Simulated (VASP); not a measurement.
Set up this calculation in VASP 6.6.1, as the native input.

```
Task                   : relaxation of cell and atoms
Functional             : PBE
Potentials or basis    : VASP PAW PBE potentials, release 64 (Cd, Hg, Br)
Cutoff                 : 600 eV
k mesh                 : 8 × 8 × 8
Occupations            : gaussian, width 0.1 eV
Spin                   : no spin polarisation
Dipole correction      : no
Further INCAR settings : ALGO = Normal; EDIFF = 1e-06; IBRION = 2; EDIFFG = -0.01; NSW = 100; ISIF = 3
```

The structure of CdHgBr3 lies in POSCAR:

```
CdHgBr3
1.0
    5.5354756939      0.0000000000      0.0000000000
    0.0000000000      5.5354756939      0.0000000000
    0.0000000000      0.0000000000      5.5354756939
Cd Hg Br
1 1 3
Direct
    0.5000000000      0.5000000000      0.5000000000
    0.0000000000      0.0000000000      0.0000000000
    0.5000000000      0.0000000000      0.0000000000
    0.0000000000      0.0000000000      0.5000000000
    0.0000000000      0.5000000000      0.0000000000
```

The cell was built by a generator and needn't be a form met in nature.

The cell isn't the ideal one: species swapped into the PrAlO3 type (Pm-3m, No. 221).

One way to write it, as run:

INCAR

```
  PREC = Accurate
  ENCUT = 600
  EDIFF = 1E-6
  ISMEAR = 0
  SIGMA = 0.1
  LREAL = False
  LASPH = True
  NELM = 100
  ALGO = Normal
  ISIF = 3
  LWAVE = False
  LCHARG = False
  GGA = PE
  IBRION = 2
  NSW = 100
  EDIFFG = -0.01
```

KPOINTS

```
Automatic mesh
0
Gamma
  8 8 8
```

Potentials or basis: VASP PAW PBE potentials, release 64 (Cd, Hg, Br).

Run with:

```console
$ cat potpaw_PBE.64/Cd/POTCAR potpaw_PBE.64/Hg/POTCAR potpaw_PBE.64/Br/POTCAR > POTCAR
$ mpirun -np 1 vasp_std > vasp.out
```

Results of the run:

The relaxed volume is 34.33 Å³/atom, the relaxed cell is a = 5.557 Å, b = 5.557 Å, c = 5.557 Å, α = 90.00°, β = 90.00°, γ = 90.00° and the space group after relaxing (to 0.05 Å) is Pm-3m (No. 221). The energy gained by relaxing is 0.3 meV/atom, the ionic steps are 3 and the pressure after relaxing is 0.0 GPa. The band gap on the k mesh is none (metal or under the smearing width).

Caveat: an odd number of electrons without spin polarisation forces a metal; a magnetic or distorted state may lie lower.

It took 2.7 min on 1 thread of Intel(R) Xeon(R) 6975P-C (Granite Rapids), on a shared host, peak memory 0.48 GiB.
